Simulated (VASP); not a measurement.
Level of theory: PBEsol GGA, VASP's PBE PAW potentials (set 64) (plane waves; VASP).

VASP ran on this input.

### KPOINTS
```
Automatic mesh
0
Gamma
5 5 1
0 0 0
```

### POSCAR
```
MoSe2
1
    1.6450000000    -2.8492240000     0.0000000000
    1.6450000000     2.8492240000     0.0000000000
    0.0000000000     0.0000000000    12.9300000000
Mo Se
2 4
Direct
  0.3304800000   0.6656680000   0.2493210000
  0.6848290000   0.3252140000   0.7473910000
  0.3421730000   0.6635120000   0.8803310000
  0.6542870000   0.3241750000   0.3835890000
  0.6587690000   0.3523000000   0.1164180000
  0.3294620000   0.6691310000   0.6229510000
```

INCAR:
```
# general
SYSTEM  = MoSe2
PREC    = Accurate
ENCUT   = 300   # plane-wave cut-off (eV)
LREAL   = .False.   # projection in real space or not
LASPH   = .True.   # aspherical one-centre terms

# electronic loop
EDIFF   = 1E-6
NELM    = 100   # most electronic steps
ALGO    = Normal   # blocked Davidson
LMAXMIX = 4   # l cut-off of mixed one-centre charges

# smearing
ISMEAR  = -1
SIGMA   = 0.01

# functional
GGA     = PS   # PBEsol

# ions
ISIF    = 2   # forces and stress, cell fixed

# output
LWAVE   = .False.
LCHARG  = .False.
```

POTCAR, in this order: Mo_sv Se (PBE.64 set). Program: vasp_std.

At this cut-off the stress carries a Pulay error, which pulls relaxed volumes low.

**Question.** Estimate the energy per atom (σ→0), pressure, largest force.

**Answer.** 
```json
{
  "energy per atom (σ→0)": "-7171 meV/atom",
  "pressure": "-2.97 GPa",
  "largest_force": "1.952 eV/Å"
}
```

### OSZICAR
```
...
DAV:   9    -0.430332915569E+02   -0.34530E-02   -0.23321E-01  1059   0.210E+00    0.872E-01
DAV:  10    -0.430277716488E+02    0.55199E-02   -0.29988E-02  1124   0.859E-01    0.496E-01
DAV:  11    -0.430265930856E+02    0.11786E-02   -0.97192E-03  1018   0.500E-01    0.103E-01
DAV:  12    -0.430266473638E+02   -0.54278E-04   -0.35481E-04   953   0.937E-02    0.333E-02
DAV:  13    -0.430266513099E+02   -0.39461E-05   -0.92419E-05  1058   0.469E-02    0.132E-02
DAV:  14    -0.430266525246E+02   -0.12147E-05   -0.11513E-05   986   0.178E-02    0.814E-03
DAV:  15    -0.430266530131E+02   -0.48854E-06   -0.22783E-06   744   0.708E-03
   1 F= -.43026653E+02 E0= -.43026653E+02  d E =-.523931E-14
```

The structure is a typed MoSe2 crystal (P6_3/mmc). The cell was not relaxed at this level, atoms are displaced from their ideal sites. The k-mesh is coarse (spacing up to 0.49 per Å, 2π included), so the numbers may not be converged in it.
